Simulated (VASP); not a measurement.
Level of theory: PBE GGA, VASP's PBE PAW potentials (set 64) (plane waves; VASP).

Input for VASP

INCAR:
```
ALGO = Normal
EDIFF = 1E-7
ENCUT = 400
GGA = PE
ICHARG = 11
ISMEAR = 0
LASPH = .True.
LCHARG = .False.
LMAXMIX = 4
LORBIT = 11
LREAL = .False.
LWAVE = .False.
NELM = 100
PREC = Accurate
SIGMA = 0.05
SYSTEM = TiSe
```

### POSCAR
```
TiSe
1
    3.5649329427     0.0000000000     0.0000000000
   -1.7824664714     3.0873226893     0.0000000000
    0.0000000000     0.0000000000     7.8266831441
Ti Se
2 2
Direct
  0.3333330000   0.6666670000   0.0291536573
  0.6666670000   0.3333330000   0.5291536573
  0.3333330000   0.6666670000   0.3458463427
  0.6666670000   0.3333330000   0.8458463427
```

**KPOINTS**
```
k-points along high-symmetry lines
10
Line-mode
Reciprocal
  0.000000   0.000000   0.000000 ! GAMMA
  0.500000   0.000000   0.000000 ! M

  0.500000   0.000000   0.000000 ! M
  0.333333   0.333333   0.000000 ! K

  0.333333   0.333333   0.000000 ! K
  0.000000   0.000000   0.000000 ! GAMMA

  0.000000   0.000000   0.000000 ! GAMMA
  0.000000   0.000000   0.500000 ! A

  0.000000   0.000000   0.500000 ! A
  0.500000   0.000000   0.500000 ! L

  0.500000   0.000000   0.500000 ! L
  0.333333   0.333333   0.500000 ! H

  0.333333   0.333333   0.500000 ! H
  0.000000   0.000000   0.500000 ! A

  0.500000   0.000000   0.500000 ! L
  0.500000   0.000000   0.000000 ! M

  0.333333   0.333333   0.500000 ! H
  0.333333   0.333333   0.000000 ! K
```

POTCAR, in this order: Ti_sv Se (PBE.64 set). Program: vasp_std. Read from the step before: CHGCAR.

The run wrote:

### OSZICAR
```
       N       E                     dE             d eps       ncg     rms          rms(c)
DAV:   1     0.363176869576E+03    0.36318E+03   -0.16377E+04  4056   0.148E+03
DAV:   2     0.242038269061E+02   -0.33897E+03   -0.33356E+03  4170   0.451E+02
DAV:   3    -0.203634565258E+02   -0.44567E+02   -0.43878E+02  7366   0.137E+02
DAV:   4    -0.243245085256E+02   -0.39611E+01   -0.39301E+01  5670   0.361E+01
DAV:   5    -0.246139254863E+02   -0.28942E+00   -0.28825E+00  5682   0.813E+00
DAV:   6    -0.246199778250E+02   -0.60523E-02   -0.60482E-02  5456   0.139E+00
DAV:   7    -0.246201536014E+02   -0.17578E-03   -0.17577E-03  5650   0.218E-01
DAV:   8    -0.246201578903E+02   -0.42889E-05   -0.42893E-05  5466   0.288E-02
DAV:   9    -0.246201580199E+02   -0.12958E-06   -0.12903E-06  5392   0.458E-03
DAV:  10    -0.246201580249E+02   -0.50600E-08   -0.51338E-08  3420   0.767E-04
   1 F= -.24620158E+02 E0= -.24617941E+02  d E =-.443366E-02
```

OUTCAR:
```
 val. band max:        6.0473741995   @ k =   0.0741   0.0741   0.0000

 cond. band min:       6.0669160697   @ k =   0.0370   0.0370   0.0000



 k-point     1 :       0.0000    0.0000    0.0000
  band No.  band energies     occupation
      1     -51.4576      2.00000
      2     -51.4575      2.00000
      3     -27.8083      2.00000
      4     -27.7859      2.00000
      5     -27.6952      2.00000
      6     -27.6952      2.00000
      7     -27.6938      2.00000
      8     -27.6938      2.00000
      9      -8.6022      2.00000
     10      -8.1162      2.00000
     11      -0.1770      2.00000
     12       1.3696      2.00000
     13       3.3818      2.00000
     14       3.3819      2.00000
     15       3.8112      2.00000
     16       3.8113      2.00000
     17       5.5797      2.00000
     18       5.9646      1.98757
     19       6.2954      0.00000
     20       6.2954      0.00000
     21       6.6505      0.00000
     22       6.6505      0.00000

 k-point     2 :       0.0556    0.0000    0.0000
  band No.  band energies     occupation
      1     -51.4575      2.00000
      2     -51.4572      2.00000
      3     -27.8077      2.00000
      4     -27.7857      2.00000
      5     -27.6975      2.00000
      6     -27.6961      2.00000
      7     -27.6958      2.00000
      8     -27.6943      2.00000
      9      -8.5765      2.00000
     10      -8.0964      2.00000
     11      -0.1363      2.00000
     12       1.3865      2.00000
     13       3.2432      2.00000
     14       3.3665      2.00000
     15       3.6829      2.00000
     16       3.8017      2.00000
     17       5.5666      2.00000
     18       6.0472      1.13063
     19       6.2674      0.00000
     20       6.2984      0.00000
     21       6.6418      0.00000
     22       6.6552      0.00000

 k-point     3 :       0.1111    0.0000    0.0000
  band No.  band energies     occupation
      1     -51.4570      2.00000
      2     -51.4566      2.00000
...
```

The density is held fixed in this step, so its total energy and stress have no physical meaning. The band edges printed above don't mark a gap: band 18 is partly filled and crosses the Fermi level, so this is a metal. The run was not spin-polarised, so magnetic order was not tested here.

The structure was generated: TiSe was put into the wurtzite type (P6_3mc), which need not be its known phase. It was relaxed first, which changed the volume by -36 %.
